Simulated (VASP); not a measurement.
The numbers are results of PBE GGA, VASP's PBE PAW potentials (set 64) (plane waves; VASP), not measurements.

The input files of a VASP run:

**POSCAR**
```
AsSi215
1
   16.4056120506     0.0000000000     0.0000000000
    0.0000000000    16.4056120506     0.0000000000
   -0.0000000000    -0.0000000000    16.4056120506
Si As
215 1
Direct
  0.6666670000   0.0000000000   0.0000000000
  0.7500000000   0.0833330000   0.0833330000
  0.8333330000   0.1666670000   0.0000000000
  0.9166670000   0.2500000000   0.0833330000
  0.8333330000   0.0000000000   0.1666670000
  0.9166670000   0.0833330000   0.2500000000
  0.3333330000   0.0000000000   0.0000000000
  0.4166670000   0.0833330000   0.0833330000
  0.5000000000   0.1666670000   0.0000000000
  0.5833330000   0.2500000000   0.0833330000
  0.6666670000   0.3333330000   0.0000000000
  0.7500000000   0.4166670000   0.0833330000
  0.8333330000   0.5000000000   0.0000000000
  0.9166670000   0.5833330000   0.0833330000
  0.5000000000   0.0000000000   0.1666670000
  0.5833330000   0.0833330000   0.2500000000
  0.6666670000   0.1666670000   0.1666670000
  0.7500000000   0.2500000000   0.2500000000
  0.8333330000   0.3333330000   0.1666670000
  0.9166670000   0.4166670000   0.2500000000
  0.6666670000   0.0000000000   0.3333330000
  0.7500000000   0.0833330000   0.4166670000
  0.8333330000   0.1666670000   0.3333330000
  0.9166670000   0.2500000000   0.4166670000
  0.8333330000   0.0000000000   0.5000000000
  0.9166670000   0.0833330000   0.5833330000
  0.0000000000   0.0000000000   0.0000000000
  0.0833330000   0.0833330000   0.0833330000
  0.1666670000   0.1666670000   0.0000000000
  0.2500000000   0.2500000000   0.0833330000
  0.3333330000   0.3333330000   0.0000000000
  0.4166670000   0.4166670000   0.0833330000
  0.5000000000   0.5000000000   0.0000000000
  0.5833330000   0.5833330000   0.0833330000
  0.6666670000   0.6666670000   0.0000000000
  0.7500000000   0.7500000000   0.0833330000
  0.8333330000   0.8333330000   0.0000000000
  0.9166670000   0.9166670000   0.0833330000
  0.1666670000   0.0000000000   0.1666670000
  0.2500000000   0.0833330000   0.2500000000
  0.3333330000   0.1666670000   0.1666670000
  0.4166670000   0.2500000000   0.2500000000
  0.5000000000   0.3333330000   0.1666670000
  0.5833330000   0.4166670000   0.2500000000
  0.6666670000   0.5000000000   0.1666670000
  0.7500000000   0.5833330000   0.2500000000
  0.8333330000   0.6666670000   0.1666670000
  0.9166670000   0.7500000000   0.2500000000
  0.3333330000   0.0000000000   0.3333330000
  0.4166670000   0.0833330000   0.4166670000
  0.5000000000   0.1666670000   0.3333330000
  0.5833330000   0.2500000000   0.4166670000
  0.6666670000   0.3333330000   0.3333330000
  0.7500000000   0.4166670000   0.4166670000
  0.8333330000   0.5000000000   0.3333330000
  0.9166670000   0.5833330000   0.4166670000
  0.5000000000   0.0000000000   0.5000000000
  0.5833330000   0.0833330000   0.5833330000
  0.6666670000   0.1666670000   0.5000000000
  0.7500000000   0.2500000000   0.5833330000
  0.8333330000   0.3333330000   0.5000000000
  0.9166670000   0.4166670000   0.5833330000
  0.6666670000   0.0000000000   0.6666670000
  0.7500000000   0.0833330000   0.7500000000
  0.8333330000   0.1666670000   0.6666670000
  0.9166670000   0.2500000000   0.7500000000
  0.8333330000   0.0000000000   0.8333330000
  0.9166670000   0.0833330000   0.9166670000
  0.0000000000   0.3333330000   0.0000000000
  0.0833330000   0.4166670000   0.0833330000
  0.1666670000   0.5000000000   0.0000000000
  0.2500000000   0.5833330000   0.0833330000
  0.3333330000   0.6666670000   0.0000000000
  0.4166670000   0.7500000000   0.0833330000
  0.5000000000   0.8333330000   0.0000000000
  0.5833330000   0.9166670000   0.0833330000
  0.0000000000   0.1666670000   0.1666670000
  0.0833330000   0.2500000000   0.2500000000
  0.1666670000   0.3333330000   0.1666670000
  0.2500000000   0.4166670000   0.2500000000
  0.3333330000   0.5000000000   0.1666670000
  0.4166670000   0.5833330000   0.2500000000
  0.5000000000   0.6666670000   0.1666670000
  0.5833330000   0.7500000000   0.2500000000
  0.6666670000   0.8333330000   0.1666670000
  0.7500000000   0.9166670000   0.2500000000
  0.0000000000   0.0000000000   0.3333330000
  0.0833330000   0.0833330000   0.4166670000
  0.1666670000   0.1666670000   0.3333330000
  0.2500000000   0.2500000000   0.4166670000
  0.3338750000   0.3357140000   0.3342920000
  0.5017010000   0.4980210000   0.3311110000
  0.5833330000   0.5833330000   0.4166670000
  0.6666670000   0.6666670000   0.3333330000
  0.7500000000   0.7500000000   0.4166670000
  0.8333330000   0.8333330000   0.3333330000
  0.9166670000   0.9166670000   0.4166670000
  0.1666670000   0.0000000000   0.5000000000
  0.2500000000   0.0833330000   0.5833330000
  0.3333330000   0.1666670000   0.5000000000
  0.4166670000   0.2500000000   0.5833330000
  0.4992390000   0.3324480000   0.4983490000
  0.5833330000   0.4166670000   0.5833330000
  0.6666670000   0.5000000000   0.5000000000
  0.7500000000   0.5833330000   0.5833330000
  0.8333330000   0.6666670000   0.5000000000
  0.9166670000   0.7500000000   0.5833330000
  0.3333330000   0.0000000000   0.6666670000
  0.4166670000   0.0833330000   0.7500000000
  0.5000000000   0.1666670000   0.6666670000
  0.5833330000   0.2500000000   0.7500000000
  0.6666670000   0.3333330000   0.6666670000
  0.7500000000   0.4166670000   0.7500000000
  0.8333330000   0.5000000000   0.6666670000
  0.9166670000   0.5833330000   0.7500000000
  0.5000000000   0.0000000000   0.8333330000
  0.5833330000   0.0833330000   0.9166670000
  0.6666670000   0.1666670000   0.8333330000
  0.7500000000   0.2500000000   0.9166670000
  0.8333330000   0.3333330000   0.8333330000
  0.9166670000   0.4166670000   0.9166670000
  0.0000000000   0.6666670000   0.0000000000
  0.0833330000   0.7500000000   0.0833330000
  0.1666670000   0.8333330000   0.0000000000
  0.2500000000   0.9166670000   0.0833330000
  0.0000000000   0.5000000000   0.1666670000
  0.0833330000   0.5833330000   0.2500000000
  0.1666670000   0.6666670000   0.1666670000
  0.2500000000   0.7500000000   0.2500000000
  0.3333330000   0.8333330000   0.1666670000
  0.4166670000   0.9166670000   0.2500000000
  0.0000000000   0.3333330000   0.3333330000
  0.0833330000   0.4166670000   0.4166670000
  0.1666670000   0.5000000000   0.3333330000
  0.2500000000   0.5833330000   0.4166670000
  0.3333330000   0.6666670000   0.3333330000
  0.4166670000   0.7500000000   0.4166670000
  0.5000000000   0.8333330000   0.3333330000
  0.5833330000   0.9166670000   0.4166670000
  0.0000000000   0.1666670000   0.5000000000
  0.0833330000   0.2500000000   0.5833330000
  0.1666670000   0.3333330000   0.5000000000
  0.2500000000   0.4166670000   0.5833330000
  0.3319740000   0.4984430000   0.5025900000
  0.4166670000   0.5833330000   0.5833330000
  0.5000000000   0.6666670000   0.5000000000
  0.5833330000   0.7500000000   0.5833330000
  0.6666670000   0.8333330000   0.5000000000
  0.7500000000   0.9166670000   0.5833330000
  0.0000000000   0.0000000000   0.6666670000
  0.0833330000   0.0833330000   0.7500000000
  0.1666670000   0.1666670000   0.6666670000
  0.2500000000   0.2500000000   0.7500000000
  0.3333330000   0.3333330000   0.6666670000
  0.4166670000   0.4166670000   0.7500000000
  0.5000000000   0.5000000000   0.6666670000
  0.5833330000   0.5833330000   0.7500000000
  0.6666670000   0.6666670000   0.6666670000
  0.7500000000   0.7500000000   0.7500000000
  0.8333330000   0.8333330000   0.6666670000
  0.9166670000   0.9166670000   0.7500000000
  0.1666670000   0.0000000000   0.8333330000
  0.2500000000   0.0833330000   0.9166670000
  0.3333330000   0.1666670000   0.8333330000
  0.4166670000   0.2500000000   0.9166670000
  0.5000000000   0.3333330000   0.8333330000
  0.5833330000   0.4166670000   0.9166670000
  0.6666670000   0.5000000000   0.8333330000
  0.7500000000   0.5833330000   0.9166670000
  0.8333330000   0.6666670000   0.8333330000
  0.9166670000   0.7500000000   0.9166670000
  0.0000000000   0.8333330000   0.1666670000
  0.0833330000   0.9166670000   0.2500000000
  0.0000000000   0.6666670000   0.3333330000
  0.0833330000   0.7500000000   0.4166670000
  0.1666670000   0.8333330000   0.3333330000
  0.2500000000   0.9166670000   0.4166670000
  0.0000000000   0.5000000000   0.5000000000
  0.0833330000   0.5833330000   0.5833330000
  0.1666670000   0.6666670000   0.5000000000
  0.2500000000   0.7500000000   0.5833330000
  0.3333330000   0.8333330000   0.5000000000
  0.4166670000   0.9166670000   0.5833330000
  0.0000000000   0.3333330000   0.6666670000
  0.0833330000   0.4166670000   0.7500000000
  0.1666670000   0.5000000000   0.6666670000
  0.2500000000   0.5833330000   0.7500000000
  0.3333330000   0.6666670000   0.6666670000
  0.4166670000   0.7500000000   0.7500000000
  0.5000000000   0.8333330000   0.6666670000
  0.5833330000   0.9166670000   0.7500000000
  0.0000000000   0.1666670000   0.8333330000
  0.0833330000   0.2500000000   0.9166670000
  0.1666670000   0.3333330000   0.8333330000
  0.2500000000   0.4166670000   0.9166670000
  0.3333330000   0.5000000000   0.8333330000
  0.4166670000   0.5833330000   0.9166670000
  0.5000000000   0.6666670000   0.8333330000
  0.5833330000   0.7500000000   0.9166670000
  0.6666670000   0.8333330000   0.8333330000
  0.7500000000   0.9166670000   0.9166670000
  0.0000000000   0.8333330000   0.5000000000
  0.0833330000   0.9166670000   0.5833330000
  0.0000000000   0.6666670000   0.6666670000
  0.0833330000   0.7500000000   0.7500000000
  0.1666670000   0.8333330000   0.6666670000
  0.2500000000   0.9166670000   0.7500000000
  0.0000000000   0.5000000000   0.8333330000
  0.0833330000   0.5833330000   0.9166670000
  0.1666670000   0.6666670000   0.8333330000
  0.2500000000   0.7500000000   0.9166670000
  0.3333330000   0.8333330000   0.8333330000
  0.4166670000   0.9166670000   0.9166670000
  0.0000000000   0.8333330000   0.8333330000
  0.0833330000   0.9166670000   0.9166670000
  0.4165000000   0.4154730000   0.4157470000
```

KPOINTS:
```
Regular mesh
0
gamma
1 1 1
```

**INCAR**
```
! general
SYSTEM   =  AsSi215
PREC     =  Normal
ENCUT    =  400   ! plane-wave cut-off (eV)
LREAL    =  Auto   ! projection in real space or not
LASPH    =  .True.   ! aspherical one-centre terms
ISYM     =  0
NELECT   =  864.0

! electronic loop
EDIFF    =  1E-5
NELM     =  100   ! most electronic steps
NELMIN   =  4
ALGO     =  Fast
LMAXMIX  =  4   ! l cut-off of mixed one-centre charges

! smearing
ISMEAR   =  0   ! Gaussian
SIGMA    =  0.05   ! width (eV)

! functional
GGA      =  PE

! ions
IBRION   =  2   ! conjugate gradients
NSW      =  50   ! most ionic steps
ISIF     =  2
EDIFFG   =  -0.03

! output
LWAVE    =  .False.
LCHARG   =  .False.
```

POTCAR, in this order: Si As (PBE.64 set). Program: vasp_gam.

**Question.** What will the output report for the number of irreducible k-points (NKPTS), largest plane-wave count, FFT grid (NGX, NGY, NGZ)?

**Answer.** 
```yaml
number of irreducible k-points (NKPTS): 1
largest_plane_wave_count: 40135
FFT grid (NGX, NGY, NGZ): 80 × 80 × 80
```

The cell is a supercell with a defect, built from Si (diamond): As_Si, charge +1. The run is not spin-polarised, so no state with unpaired spins was tried.
